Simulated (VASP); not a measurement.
A 63-atom supercell of GaP (zinc blende) holds Ga vacancy in charge state +1. It is relaxed twice: without spin polarisation (moment 0), and with spin polarisation and the total moment held at 2 μB. In both runs the smearing leaves levels partly filled, so neither is a pure singlet or triplet with whole occupations. Calculation: PBE GGA, VASP's PBE PAW potentials (set 64) (plane waves; VASP 6.6.1). Run with PREC = Normal, LREAL = Auto, ISYM = 0, NELECT = 252.0, EDIFF = 1E-5, 400 eV cut-off, 1×1×1 Γ-centred mesh, Gaussian smearing of 0.050 eV, potentials Ga P.

The cell is charged, with a uniform compensating background. The supercell is sampled at Γ alone, which is coarse: total energies, pressure and levels can be off, energies of defects by several tenths of an eV.

Q: Which spin state lies lower, and by how much?

A: The state with 2 μB lies lower, by 0.10 eV in these runs (energies extrapolated to zero smearing). A spin-polarised state of zero total moment was not tried.

The cell is a supercell with a defect, built from GaP (zinc blende).
